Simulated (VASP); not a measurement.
Output of a VASP run:

### OSZICAR
```
       N       E                     dE             d eps       ncg     rms          rms(c)
DAV:   1     0.331031971035E+03    0.33103E+03   -0.22979E+04  1072   0.525E+02
DAV:   2    -0.723997122538E+02   -0.40343E+03   -0.38755E+03  1392   0.163E+02
DAV:   3    -0.101982200022E+03   -0.29582E+02   -0.29327E+02  1240   0.491E+01
DAV:   4    -0.103094860674E+03   -0.11127E+01   -0.11088E+01  1528   0.838E+00
DAV:   5    -0.103109986264E+03   -0.15126E-01   -0.15111E-01  1304   0.109E+00    0.640E+01
DAV:   6    -0.101337391333E+03    0.17726E+01   -0.29958E+00  1376   0.471E+00    0.390E+01
DAV:   7    -0.100994626651E+03    0.34276E+00   -0.15224E+00  1336   0.324E+00    0.222E+00
DAV:   8    -0.100955358905E+03    0.39268E-01   -0.15776E-01  1264   0.130E+00    0.110E+00
DAV:   9    -0.100955192609E+03    0.16630E-03   -0.40569E-02  1360   0.512E-01    0.420E-01
DAV:  10    -0.100954850478E+03    0.34213E-03   -0.39773E-03  1328   0.199E-01    0.203E-01
DAV:  11    -0.100954715703E+03    0.13478E-03   -0.70763E-04  1248   0.881E-02    0.805E-02
DAV:  12    -0.100954716950E+03   -0.12474E-05   -0.13153E-04   800   0.331E-02
   1 F= -.10095472E+03 E0= -.10095472E+03  d E =-.170827E-10
```

**OUTCAR**
```
------------------------ aborting loop because EDIFF is reached ----------------------------------------
  FORCE on cell =-STRESS in cart. coord.  units (eV):
  Direction    XX          YY          ZZ          XY          YZ          ZX
  --------------------------------------------------------------------------------------
  Total      -32.9899088    -31.2696086    -33.3555979      0.0133400     -0.7812543     -0.1927017
  in kB     -103.4804701    -98.0843513   -104.6275385      0.0418439     -2.4505845     -0.6044533
  external PRESSURE =    -102.0641200 kB  Pullay stress =       0.0000000 kB
  volume of cell :      510.78
      direct lattice vectors                 reciprocal lattice vectors
     5.756177000  0.000000000  0.000000000     0.173726416 -0.000272892 -0.041617491
     0.013929000  8.867370000  0.000000000     0.000000000  0.112773009 -0.022995134
     2.400461000  2.040493000 10.007010000     0.000000000  0.000000000  0.099929949
 POSITION                                       TOTAL-FORCE (eV/Angst)
 -----------------------------------------------------------------------------------
      4.28384      6.34597      3.24828        -0.345751     -0.332262      0.370613
      3.88672      4.56189      6.75873         0.345751      0.332262     -0.370613
      1.44616      7.68243      1.66517        -0.232396     -0.451055     -0.393863
      6.72441      3.22543      8.34184         0.232396      0.451055      0.393863
      4.00298      3.22744      1.70029         0.193436     -0.462676     -0.388151
      4.16759      7.68042      8.30672        -0.193436      0.462676      0.388151
      1.17356      1.90549      3.28800         0.340939     -0.338830      0.366707
      6.99701      9.00237      6.71901        -0.340939      0.338830     -0.366707
      0.86025      0.94691      1.26749        -0.192790      0.250590     -0.417019
      7.31032      9.96095      8.73952         0.192790     -0.250590      0.417019
      3.44487      8.28439      2.46423         0.303789      0.423263      0.085362
      4.72569      2.62348      7.54278        -0.303789     -0.423263     -0.085362
      2.02761      3.85157      2.53808        -0.287763      0.434740      0.098486
      6.14296      7.05629      7.46893         0.287763     -0.434740     -0.098486
      6.30522      7.22235      3.68408         0.246990      0.139278      0.370247
      1.86535      3.68551      6.32293        -0.246990     -0.139278     -0.370247
      4.91235      2.79159      3.71800        -0.226850      0.142842      0.350907
      3.25821      8.11627      6.28901         0.226850     -0.142842     -0.350907
      4.59577      5.34405      1.24918         0.147949      0.252800     -0.396111
      3.57480      5.56381      8.75783        -0.147949     -0.252800      0.396111
 -----------------------------------------------------------------------------------
    total drift:                                0.000000      0.000000      0.000000
  FREE ENERGIE OF THE ION-ELECTRON SYSTEM (eV)
  ---------------------------------------------------
  free  energy   TOTEN  =      -100.9547169502 eV

  energy  without entropy=     -100.9547169502  energy(sigma->0) =     -100.95471695
```
(Selected blocks of OUTCAR.)

**POSCAR**
```
As2S3
1
    5.7561770000     0.0000000000     0.0000000000
    0.0139290000     8.8673700000     0.0000000000
    2.4004610000     2.0404930000    10.0070100000
As S
8 12
Direct
  0.6073000000   0.6409600000   0.3246000000
  0.3927000000   0.3590400000   0.6754000000
  0.1798400000   0.8280800000   0.1664000000
  0.8201600000   0.1719200000   0.8336000000
  0.6237800000   0.3248700000   0.1699100000
  0.3762200000   0.6751300000   0.8300900000
  0.0665200000   0.1392800000   0.3285700000
  0.9334800000   0.8607200000   0.6714300000
  0.0964400000   0.0776400000   0.1266600000
  0.9035600000   0.9223600000   0.8733400000
  0.4936500000   0.8775900000   0.2462500000
  0.5063500000   0.1224100000   0.7537500000
  0.2455700000   0.3759900000   0.2536300000
  0.7544300000   0.6240100000   0.7463700000
  0.9400900000   0.7297700000   0.3681500000
  0.0599100000   0.2702300000   0.6318500000
  0.6979100000   0.2293200000   0.3715400000
  0.3020900000   0.7706800000   0.6284600000
  0.7449600000   0.5739400000   0.1248300000
  0.2550400000   0.4260600000   0.8751700000
```

Task: Write an INCAR and KPOINTS that could have produced this output.

Result: One answer among several that fit: the input of the run itself, LDA (Ceperley-Alder, Perdew-Zunger), plane waves, VASP's LDA PAW potentials (set 64).

### INCAR
```
ALGO = Normal
EDIFF = 1E-04
ENCUT = 150
ISIF = 2
ISMEAR = 0
LASPH = .True.
LCHARG = .False.
LMAXMIX = 4
LREAL = Auto
LWAVE = .False.
NELM = 100
PREC = Accurate
SIGMA = 0.136
SYSTEM = As2S3
```

### KPOINTS
```
Automatic
0
G
 2 2 2
```

POTCAR, in this order: As S (LDA.64 set). Program: vasp_std.

At this cut-off the stress carries a Pulay error, which pulls relaxed volumes low.

The structure comes from a computed database's As2S3 entry; how it stands against other phases isn't given here. The cell was not relaxed at this level. The k-mesh is coarse (spacing up to 0.56 per Å, 2π included), so the numbers may not be converged in it. The run is one of a series of settings (EDIFF = 1E-04, ENCUT = 150, GGA removed, SIGMA = 0.136, KPOINTS 2×2×2 Γ-centred mesh, POTCAR As S (LDA.64 set) against the base run), some of them coarse on purpose.
